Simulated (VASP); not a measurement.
Consider the following.

```
CELL_PARAMETERS angstrom
      0.00000     3.51012     3.51012
      3.51012     0.00000     3.51012
      3.51012     3.51012     0.00000
ATOMIC_POSITIONS crystal
  K  0.00000 0.00000 0.00000
  I  0.50000 0.50000 0.50000
```

All values below come from PBEsol GGA, VASP's PBE PAW potentials (set 64) (plane waves; VASP 6.6.1). Settings: 480 eV cut-off, 6×6×6 Γ-centred mesh, Gaussian smearing of 0.050 eV, potentials K_sv I.

Unless said otherwise, spin-orbit coupling is left out, though it shifts the bands of the heavy elements here.

Each row applies one change to this cell, which was relaxed at other settings and keeps the small stress of the first row; at a fixed cut-off the stress holds a Pulay part, so it need not integrate to ΔE exactly. Stress is in GPa, positive when the cell is compressed; gaps are those on the k-mesh, and 0.00 means metallic.

```csv
change,ΔE (meV/atom),σxx,σyy,σzz,"largest shear component, with its sign (GPa)",gap (eV)
none,0.0,-0.03,-0.03,-0.03,0.00,3.86
biaxial strain of +0.5 % in the xz plane,0.3,-0.19,-0.07,-0.19,0.00,3.83
isotropic strain of -0.5 %,0.3,0.16,0.16,0.16,0.00,3.89
isotropic strain of -3.0 %,14.4,1.35,1.35,1.35,0.00,4.07
biaxial strain of -4.0 % in the xy plane,16.5,1.76,1.76,0.26,0.00,4.03
shear strain γ_xy = -4.0 %,0.7,-0.03,-0.03,-0.04,0.14,3.80
uniaxial strain of +3.0 % along y,3.2,-0.13,-0.73,-0.13,0.00,3.79
```

Failed runs are left out, and for metals the shear rows, which the mesh's noise covers.

The compound is KI in the rock salt structure.
